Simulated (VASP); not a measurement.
These are LDA (Ceperley-Alder, Perdew-Zunger), VASP's LDA PAW potentials (set 64) (plane waves; VASP) values and carry that method's errors.

The input files of a VASP run:

File KPOINTS:
```
Automatic
0
G
  2 4 3
0 0 0
```

**POSCAR**
```
GeS
10.5241680
  1.0000000000   0.0000000000   0.0000000000
  0.0000000000   0.3342197692   0.0000000000
  0.0000000000   0.0000000000   0.4195562062
Ge S
4 4
direct
  0.8722500000   0.2500000000   0.3668900000
  0.1277500000   0.7500000000   0.6331100000
  0.6277500000   0.7500000000   0.8668900000
  0.3722500000   0.2500000000   0.1331100000
  0.6548300000   0.2500000000   0.5147900000
  0.3451700000   0.7500000000   0.4852100000
  0.8451700000   0.7500000000   0.0147900000
  0.1548300000   0.2500000000   0.9852100000
```

INCAR:
```
SYSTEM=GeS
PREC=Accurate; ENCUT=300; LREAL=F
LASPH=T
EDIFF=1E-6; NELM=100; ALGO=Normal
LMAXMIX=4
ISMEAR=-1; SIGMA=0.01
ISIF=2
LWAVE=F; LCHARG=F
```

POTCAR, in this order: Ge_d S (LDA.64 set). Program: vasp_std.

What VASP printed:

OUTCAR:
```
 ion  position               nearest neighbor table
   1  0.872  0.250  0.367-   7 2.36   7 2.36   5 2.38
   2  0.128  0.750  0.633-   8 2.36   8 2.36   6 2.38
   3  0.628  0.750  0.867-   5 2.36   5 2.36   7 2.38
   4  0.372  0.250  0.133-   6 2.36   6 2.36   8 2.38
   5  0.655  0.250  0.515-   3 2.36   3 2.36   1 2.38
   6  0.345  0.750  0.485-   4 2.36   4 2.36   2 2.38
   7  0.845  0.750  0.015-   1 2.36   1 2.36   3 2.38
   8  0.155  0.250  0.985-   2 2.36   2 2.36   4 2.38
  LATTYP: Found a simple orthorhombic cell.
 ALAT       =     3.5173850000
 B/A-ratio  =     1.2553303093
 C/A-ratio  =     2.9920432367
 Subroutine PRICEL returns:
 Original cell was already a primitive cell.
 Subroutine GETGRP returns: Found  8 space group operations
The static configuration has the point symmetry S_2 .
 The point group associated with its full space group is D_2h.
The dynamic configuration has the point symmetry S_2 .
 Subroutine INISYM returns: Found  8 space group operations
 Subroutine IBZKPT returns following result:
 Found     12 irreducible k-points:

 Following reciprocal coordinates:
            Coordinates               Weight
...
```

File OSZICAR:
```
       N       E                     dE             d eps       ncg     rms          rms(c)
DAV:   1     0.755606604898E+03    0.75561E+03   -0.27739E+04  1440   0.270E+03
DAV:   2     0.967801035889E+02   -0.65883E+03   -0.63394E+03  1152   0.770E+02
DAV:   3    -0.340524596564E+02   -0.13083E+03   -0.12633E+03  1360   0.190E+02
DAV:   4    -0.421244285841E+02   -0.80720E+01   -0.80043E+01  1376   0.548E+01
DAV:   5    -0.423454459274E+02   -0.22102E+00   -0.22079E+00  1352   0.898E+00    0.145E+01
DAV:   6    -0.416307593641E+02    0.71469E+00   -0.13609E+00  1608   0.591E+00    0.932E+00
DAV:   7    -0.415512887896E+02    0.79471E-01   -0.60701E-01  1392   0.285E+00    0.131E+00
DAV:   8    -0.415388495916E+02    0.12439E-01   -0.83185E-02  1512   0.187E+00    0.431E-01
DAV:   9    -0.415386503816E+02    0.19921E-03   -0.87784E-03  1280   0.440E-01    0.185E-01
DAV:  10    -0.415386290795E+02    0.21302E-04   -0.11145E-03  1672   0.182E-01    0.861E-02
DAV:  11    -0.415386253948E+02    0.36847E-05   -0.11514E-04  1432   0.763E-02    0.246E-02
DAV:  12    -0.415386251200E+02    0.27479E-06   -0.72975E-06  1152   0.136E-02
   1 F= -.41538625E+02 E0= -.41538625E+02  d E =-.228891E-13
```

### OUTCAR
```
------------------------ aborting loop because EDIFF is reached ----------------------------------------
  FORCE on cell =-STRESS in cart. coord.  units (eV):
  Direction    XX          YY          ZZ          XY          YZ          ZX
  --------------------------------------------------------------------------------------
  Total        0.5472333      2.0388941     -0.1043916      0.0000000      0.0000000      0.0000000
  in kB        5.3641078     19.9857128     -1.0232709      0.0000000      0.0000000      0.0000000
  external PRESSURE =       8.1088499 kB  Pullay stress =       0.0000000 kB
  volume of cell :      163.45
      direct lattice vectors                 reciprocal lattice vectors
    10.524168000  0.000000000  0.000000000     0.095019388  0.000000000  0.000000000
     0.000000000  3.517385000  0.000000000     0.000000000  0.284302116  0.000000000
     0.000000000  0.000000000  4.415480000     0.000000000  0.000000000  0.226475944
  FREE ENERGIE OF THE ION-ELECTRON SYSTEM (eV)
  ---------------------------------------------------
  free  energy   TOTEN  =       -41.5386251200 eV

  energy  without entropy=      -41.5386251200  energy(sigma->0) =      -41.53862512
```
(Selected blocks of OUTCAR.)

File OUTCAR:
```
 val. band max:        5.1554489929   @ k =   0.0000   0.0000   0.0000

 cond. band min:       6.0145180073   @ k =   0.0000   0.0000   0.0000


 Fermi energy:         5.4321896833

 k-point     1 :       0.0000    0.0000    0.0000
  band No.  band energies     occupation
      1     -19.6230      2.00000
      2     -19.6195      2.00000
      3     -19.6112      2.00000
      4     -19.6092      2.00000
      5     -19.6060      2.00000
      6     -19.6053      2.00000
      7     -19.6024      2.00000
      8     -19.6016      2.00000
      9     -19.5702      2.00000
     10     -19.5701      2.00000
     11     -19.5613      2.00000
     12     -19.5606      2.00000
     13     -19.5598      2.00000
     14     -19.5551      2.00000
     15     -19.5480      2.00000
     16     -19.5426      2.00000
     17     -19.5406      2.00000
     18     -19.5382      2.00000
     19     -19.5338      2.00000
     20     -19.5311      2.00000
     21     -10.1679      2.00000
     22      -9.8784      2.00000
     23      -8.3453      2.00000
     24      -7.8229      2.00000
     25      -3.5384      2.00000
     26      -3.1168      2.00000
     27      -0.9894      2.00000
     28      -0.3472      2.00000
     29       0.0542      2.00000
     30       0.3605      2.00000
     31       0.5212      2.00000
     32       1.0583      2.00000
     33       1.3743      2.00000
     34       1.6457      2.00000
     35       2.6180      2.00000
     36       2.7462      2.00000
     37       3.1352      2.00000
     38       3.9815      2.00000
     39       4.0794      2.00000
     40       5.1554      2.00000
     41       6.0145      0.00000
     42       7.0416      0.00000
     43       7.3961      0.00000
     44       7.7442      0.00000
     45       7.9170      0.00000
     46       7.9346      0.00000
     47       8.9310      0.00000
     48       9.4623      0.00000

 k-point     2 :       0.5000    0.0000    0.0000
  band No.  band energies     occupation
...
```

At this cut-off the stress carries a Pulay error, which pulls relaxed volumes low.

The structure comes from a computed database's GeS entry, a phase known from measurement. The cell was not relaxed at this level. The k-mesh is coarse (spacing up to 0.47 per Å, 2π included), so the numbers may not be converged in it. The run is one of a series of settings (GGA removed, POTCAR Ge_d S (LDA.64 set) against the base run), some of them coarse on purpose.
